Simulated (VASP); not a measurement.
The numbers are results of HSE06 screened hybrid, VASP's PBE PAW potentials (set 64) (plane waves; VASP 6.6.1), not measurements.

VASP input:

File KPOINTS:
```
Regular mesh
0
G
1 1 1
0 0 0
```

### POSCAR
```
Ga32As31Se
1
   11.5222104216     0.0000000000     0.0000000000
    0.0000000000    11.5222104216     0.0000000000
    0.0000000000     0.0000000000    11.5222104216
Ga As Se
32 31 1
Direct
  0.4996264968   0.9996965247   0.0000786790
  0.7496911843   0.2500941647   0.9993349925
  0.7498000750   0.9990045954   0.2501996777
  0.0000769249   0.9998527568   0.9999520528
  0.2499364307   0.2497119923   0.0001426964
  0.5000351000   0.4995608432   0.9994506708
  0.7503990210   0.7502517746   0.9999358188
  0.2494291292   0.9993749945   0.2495052445
  0.4950859085   0.2448610061   0.2458672500
  0.7547838126   0.5047537344   0.2453342621
  0.5001983091   0.9987107866   0.5001867007
  0.7553533003   0.2447658795   0.5056382296
  0.7504900015   0.9993559831   0.7507328039
  0.0002606152   0.5004134721   0.9999664582
  0.2498677240   0.7500535693   0.9999485778
  0.0009544451   0.2501251547   0.2503001052
  0.2492462608   0.4997400836   0.2501879175
  0.5001264337   0.7507436766   0.2504327309
  0.0003368105   0.9994641624   0.5004730418
  0.2487086274   0.2500312327   0.5000574130
  0.4946820103   0.5049413747   0.5058726592
  0.7498699525   0.7510086299   0.4998548181
  0.2498997000   0.9998109910   0.7502107334
  0.5001877404   0.2498885184   0.7514104406
  0.7498626380   0.4998981064   0.7513176482
  0.0003434030   0.7502648398   0.2496519997
  0.0011397532   0.4999265160   0.4998721064
  0.2497324185   0.7502342748   0.5003913955
  0.0005537630   0.2495333598   0.7509247464
  0.2493080378   0.5005508643   0.7508412948
  0.4995440576   0.7504272108   0.7508548893
  0.0001281563   0.7501236858   0.7501700722
  0.6255265198   0.1247119527   0.1249324795
  0.8753274897   0.3742661030   0.1247222217
  0.8754462465   0.1245154173   0.3744467108
  0.1250917080   0.1250114905   0.1249981984
  0.3748528115   0.3753926820   0.1250554955
  0.6242864628   0.6252892734   0.1247307647
  0.8750432587   0.8748604885   0.1250498676
  0.3743520419   0.1242540807   0.3760110382
  0.8753882546   0.6253818227   0.3756817024
  0.6243775522   0.1243609138   0.6257264063
  0.8756561087   0.3757107057   0.6257349756
  0.8749374767   0.1249529144   0.8750791368
  0.1249165669   0.6249515402   0.1250861416
  0.3750449949   0.8749880694   0.1250794899
  0.1250039503   0.3750424652   0.3749584222
  0.3746136867   0.6252626454   0.3745669616
  0.6250152124   0.8749168339   0.3750117035
  0.1247107150   0.1247989718   0.6252286165
  0.3742534095   0.3741055489   0.6259493534
  0.6256781995   0.6255848817   0.6257360043
  0.8750119545   0.8750993603   0.6250717626
  0.3748893787   0.1248532947   0.8754195380
  0.6249689211   0.3749740869   0.8752856446
  0.8751173967   0.6250872101   0.8753431780
  0.1249735744   0.8748970374   0.3751521362
  0.1251792398   0.6250998222   0.6250773858
  0.3748798732   0.8746875260   0.6252125837
  0.1250460255   0.3749773821   0.8754383567
  0.3750081778   0.6249188240   0.8751075780
  0.6249819072   0.8750155292   0.8753522043
  0.1249958836   0.8750035312   0.8750439405
  0.6249817595   0.3750018357   0.3758938739
```

INCAR:
```
! general
SYSTEM   = Ga32As31Se
PREC     = Normal
ENCUT    = 400   ! plane-wave cut-off (eV)
LREAL    = Auto   ! projection in real space or not
LASPH    = .TRUE.   ! aspherical one-centre terms
ISYM     = 0
NELECT   = 259.0

! electronic loop
EDIFF    = 1E-5
NELM     = 50
NELMIN   = 4
ALGO     = Normal   ! blocked Davidson
LMAXMIX  = 4   ! l cut-off of mixed one-centre charges

! smearing
ISMEAR   = 0   ! Gaussian
SIGMA    = 0.05   ! width (eV)

! functional
GGA      = PE   ! PBE
LHFCALC  = .TRUE.
AEXX     = 0.25
HFSCREEN = 0.2   ! 1/Angstrom
PRECFOCK = Fast

! spin
ISPIN    = 2
MAGMOM   = 64*0.0156
NUPDOWN  = 1

! ions
ISIF     = 0

! output
LWAVE    = .FALSE.
LCHARG   = .FALSE.
LORBIT   = 10
```

POTCAR, in this order: Ga As Se (PBE.64 set). Program: vasp_gam. Read from the step before: WAVECAR.

Output

File OSZICAR:
```
       N       E                     dE             d eps       ncg     rms          rms(c)
DAV:   1    -0.305213152242E+03   -0.30521E+03   -0.21881E+01   648   0.126E+01    0.135E+01
DAV:   2    -0.305332319077E+03   -0.11917E+00   -0.51217E-01   702   0.109E+00    0.895E+00
DAV:   3    -0.305280418478E+03    0.51901E-01   -0.29619E-02   729   0.302E-01    0.524E+00
DAV:   4    -0.305261034048E+03    0.19384E-01   -0.13877E-02   747   0.194E-01    0.297E+00
DAV:   5    -0.305254975649E+03    0.60584E-02   -0.42702E-03   756   0.105E-01    0.166E+00
DAV:   6    -0.305252896975E+03    0.20787E-02   -0.93016E-04   738   0.548E-02    0.928E-01
DAV:   7    -0.305252175178E+03    0.72180E-03   -0.28265E-04   711   0.329E-02    0.512E-01
DAV:   8    -0.305251946225E+03    0.22895E-03   -0.10535E-04   684   0.205E-02    0.278E-01
DAV:   9    -0.305251881544E+03    0.64681E-04   -0.34161E-05   558   0.121E-02    0.150E-01
DAV:  10    -0.305251867342E+03    0.14202E-04   -0.11902E-05   360   0.753E-03    0.821E-02
DAV:  11    -0.305251867118E+03    0.22401E-06   -0.48671E-06   360   0.461E-03
   1 F= -.30525187E+03 E0= -.30525187E+03  d E =-.205224E-05  mag=     1.0000
```

**OUTCAR**
```
------------------------ aborting loop because EDIFF is reached ----------------------------------------
  volume of cell :     1529.70
      direct lattice vectors                 reciprocal lattice vectors
    11.522210422  0.000000000  0.000000000     0.086788903  0.000000000  0.000000000
     0.000000000 11.522210422  0.000000000     0.000000000  0.086788903  0.000000000
     0.000000000  0.000000000 11.522210422     0.000000000  0.000000000  0.086788903
  FREE ENERGIE OF THE ION-ELECTRON SYSTEM (eV)
  ---------------------------------------------------
  free  energy   TOTEN  =      -305.2518671180 eV

  energy  without entropy=     -305.2518650657  energy(sigma->0) =     -305.25186609

  exchange ACFDT corr.  =         0.00000000  see jH, gK, PRB 81, 115126

 total charge

# of ion       s       p       d       tot
------------------------------------------
    1        1.118   1.181   0.136   2.435
    2        1.116   1.183   0.137   2.436
    3        1.117   1.182   0.136   2.435
    4        1.115   1.180   0.136   2.431
    5        1.118   1.181   0.136   2.436
    6        1.117   1.183   0.137   2.436
    7        1.118   1.181   0.136   2.435
    8        1.118   1.180   0.136   2.434
    9        1.127   1.130   0.135   2.392
   10        1.127   1.129   0.135   2.391
   11        1.116   1.181   0.136   2.434
   12        1.127   1.130   0.135   2.391
   13        1.119   1.181   0.136   2.435
   14        1.118   1.181   0.136   2.435
   15        1.115   1.180   0.136   2.430
   16        1.117   1.182   0.136   2.436
   17        1.117   1.182   0.136   2.436
   18        1.117   1.182   0.136   2.436
   19        1.118   1.181   0.137   2.436
   20        1.116   1.181   0.136   2.434
   21        1.127   1.129   0.135   2.391
   22        1.116   1.182   0.136   2.435
   23        1.116   1.180   0.136   2.431
   24        1.117   1.181   0.136   2.434
   25        1.117   1.181   0.136   2.434
   26        1.118   1.180   0.136   2.435
   27        1.116   1.182   0.136   2.434
   28        1.118   1.181   0.137   2.436
   29        1.118   1.180   0.136   2.434
   30        1.118   1.180   0.136   2.435
   31        1.118   1.180   0.136   2.435
   32        1.115   1.180   0.136   2.431
   33        1.231   1.620   0.026   2.877
   34        1.231   1.619   0.026   2.877
   35        1.231   1.619   0.026   2.876
   36        1.230   1.621   0.026   2.877
   37        1.231   1.620   0.026   2.878
   38        1.231   1.619   0.026   2.877
   39        1.230   1.621   0.026   2.877
   40        1.231   1.618   0.026   2.876
   41        1.231   1.619   0.026   2.876
   42        1.231   1.619   0.026   2.876
   43        1.231   1.618   0.026   2.876
   44        1.230   1.621   0.026   2.877
   45        1.230   1.621   0.026   2.877
   46        1.230   1.621   0.026   2.877
   47        1.242   1.619   0.026   2.887
   48        1.231   1.619   0.026   2.877
   49        1.242   1.619   0.026   2.887
   50        1.230   1.621   0.026   2.877
   51        1.231   1.618   0.026   2.876
   52        1.231   1.619   0.026   2.876
   53        1.230   1.621   0.026   2.878
   54        1.230   1.621   0.026   2.877
   55        1.242   1.619   0.026   2.887
   56        1.230   1.621   0.026   2.877
   57        1.251   1.607   0.025   2.883
   58        1.230   1.621   0.026   2.878
   59        1.230   1.621   0.026   2.877
   60        1.251   1.607   0.025   2.883
   61        1.230   1.621   0.026   2.877
   62        1.251   1.607   0.025   2.883
   63        1.242   1.615   0.025   2.882
   64        1.497   2.396   0.021   3.913
--------------------------------------------------
tot         75.540  90.158   5.185 170.882

 magnetization (x)

# of ion       s       p       d       tot
------------------------------------------
    1        0.006   0.003   0.001   0.010
    2        0.015   0.001   0.000   0.016
    3        0.016   0.001   0.000   0.017
    4        0.011   0.001   0.000   0.013
    5        0.005   0.003   0.001   0.010
    6        0.015   0.001   0.000   0.016
    7        0.005   0.003   0.001   0.010
    8        0.006   0.003   0.001   0.010
    9        0.009   0.016   0.000   0.025
   10        0.009   0.016   0.000   0.025
   11        0.015   0.001   0.000   0.016
   12        0.008   0.016   0.000   0.024
   13        0.006   0.003   0.001   0.010
   14        0.006   0.003   0.001   0.010
   15        0.011   0.001   0.000   0.013
   16        0.015   0.001   0.000   0.017
   17        0.016   0.001   0.000   0.017
   18        0.015   0.001   0.000   0.017
   19        0.006   0.003   0.001   0.010
   20        0.015   0.001   0.000   0.016
   21        0.008   0.016   0.000   0.025
...
```
(Selected blocks of OUTCAR.)

OUTCAR:
```
 val. band max:        3.1507460307   @ k =   0.0000   0.0000   0.0000

 cond. band min:       3.3895493311   @ k =   0.0000   0.0000   0.0000


 Fermi energy:         3.3052829018

 spin component 1

 k-point     1 :       0.0000    0.0000    0.0000
  band No.  band energies     occupation
      1     -12.7743      1.00000
      2     -11.5714      1.00000
      3     -10.7684      1.00000
      4     -10.7678      1.00000
      5     -10.7658      1.00000
      6     -10.7508      1.00000
      7     -10.7502      1.00000
      8     -10.5627      1.00000
      9     -10.0997      1.00000
     10     -10.0970      1.00000
     11     -10.0962      1.00000
     12     -10.0799      1.00000
     13     -10.0777      1.00000
     14     -10.0765      1.00000
     15     -10.0761      1.00000
     16     -10.0752      1.00000
     17     -10.0728      1.00000
     18     -10.0584      1.00000
     19     -10.0577      1.00000
     20      -9.9694      1.00000
     21      -9.9682      1.00000
     22      -9.9675      1.00000
     23      -9.9558      1.00000
     24      -9.5029      1.00000
     25      -9.2445      1.00000
     26      -9.2439      1.00000
     27      -9.1968      1.00000
     28      -9.1954      1.00000
     29      -9.1946      1.00000
     30      -9.1810      1.00000
     31      -9.1787      1.00000
     32      -9.1782      1.00000
     33      -5.3028      1.00000
     34      -5.3022      1.00000
     35      -5.3020      1.00000
     36      -5.1056      1.00000
     37      -5.1052      1.00000
     38      -5.1043      1.00000
     39      -5.0996      1.00000
     40      -5.0555      1.00000
     41      -5.0536      1.00000
     42      -5.0517      1.00000
     43      -5.0306      1.00000
     44      -5.0296      1.00000
     45      -5.0285      1.00000
     46      -4.2405      1.00000
     47      -4.1098      1.00000
     48      -4.1088      1.00000
     49      -4.1077      1.00000
...
```

The cell is charged, with a uniform compensating background. The supercell is sampled at Γ alone, which is coarse: total energies, pressure and levels can be off, energies of defects by several tenths of an eV.

The cell is a supercell with a defect, built from GaAs (zinc blende): Se_As, charge -2. Se on an As site is a donor, so the added electrons fill conduction-band states, and the unpaired one is spread over the cell: this is no bound -2 state of the defect. The "val. band max" and "cond. band min" in the output are thus the highest filled and lowest empty levels, not the band edges of GaAs, and their difference is not its gap. The cell's shape comes from a PBE relaxation.
